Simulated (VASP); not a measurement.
These are PBE GGA, VASP's PBE PAW potentials (set 64) (plane waves; VASP) values and carry that method's errors.

A VASP calculation is set up with these files.

**KPOINTS**
```
Automatic mesh
0
Gamma
6 6 6
0 0 0
```

### INCAR
```
# general
SYSTEM  = PbSe
PREC    = Accurate
ENCUT   = 520
LREAL   = .FALSE.
LASPH   = .TRUE.

# electronic loop
EDIFF   = 1E-6
NELM    = 100
ALGO    = Normal
LMAXMIX = 4

# smearing
ISMEAR  = 0
SIGMA   = 0.05

# functional
GGA     = PE

# output
LWAVE   = .TRUE.
LCHARG  = .FALSE.
```

POSCAR:
```
PbSe
1.0
  0.0000000000   3.0443446276   3.0443446276
  3.0443446276   0.0000000000   3.0443446276
  3.0443446276   3.0443446276   0.0000000000
Pb Se
1 1
Direct
  0.0000000000   0.0000000000   0.0000000000
  0.5000000000   0.5000000000   0.5000000000
```

POTCAR, in this order: Pb_d Se (PBE.64 set). Program: vasp_std.

Problem. What will the output report for the number of irreducible k-points (NKPTS), largest plane-wave count, number of space-group operations, FFT grid (NGX, NGY, NGZ)?

Solution. 
The number of irreducible k-points (NKPTS) comes out as 16. The largest plane-wave count is 1536. The number of space-group operations is 48 and the FFT grid (NGX, NGY, NGZ) is 32 × 32 × 32.

The compound is PbSe in the rock salt structure. The cell was held fixed and is not relaxed at this level: PBE gives a pressure of 3.3 GPa, so it is somewhat compressed.
